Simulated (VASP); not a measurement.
A convergence study with VASP on SrTe (rock salt): one setting is varied, all else stays as given below, so the limit is that of these other settings. The cell's lengths are 1 % over those of the tabulated start and one atom is moved, so it is off equilibrium.

```xyz
2
Lattice="0.0000 3.3633 3.3633 3.3633 0.0000 3.3633 3.3633 3.3633 0.0000" Properties=species:S:1:pos:R:3 pbc="T T T"
Sr     0.0000     0.0000     0.0000
Te     3.4239     3.3633     3.3633
```

Method: PBE GGA, VASP's PBE PAW potentials (set 64) (plane waves; VASP 6.6.1). The tightest run used: 1000 eV cut-off, 8×8×8 Γ-centred mesh, Gaussian smearing of 0.050 eV, potentials Sr_sv Te.

Gaps are read on the run's mesh, which can miss a band edge.

```csv
setting,E (eV/atom),pressure (GPa),largest force (eV/Å),gap on the mesh (eV),plane waves
ENCUT = 150,-4.2514,-4.12,0.157,1.773,332
ENCUT = 200,-4.1360,-0.22,0.142,1.772,531
ENCUT = 250,-4.1316,-0.17,0.143,1.772,701
```

Q: These are the cheaper rows. Estimate the results at ENCUT = 1000, and how far the last row shown lies from them.

A: 
```
quantity              tightest run  last row shown is off by
--------------------  ------------  ------------------------
E (eV/atom)                -4.1323                    0.0007
pressure (GPa)                0.01                     -0.18
largest force (eV/Å)         0.143                     0.000
gap on the mesh (eV)         1.774                    -0.002
```

Left out are rungs that failed or repeat a setting and relaxations that didn't move; long series are thinned to 24 rows.

The compound is SrTe in the rock salt structure. The cell was not relaxed at this level, it is distorted from the ideal structure.
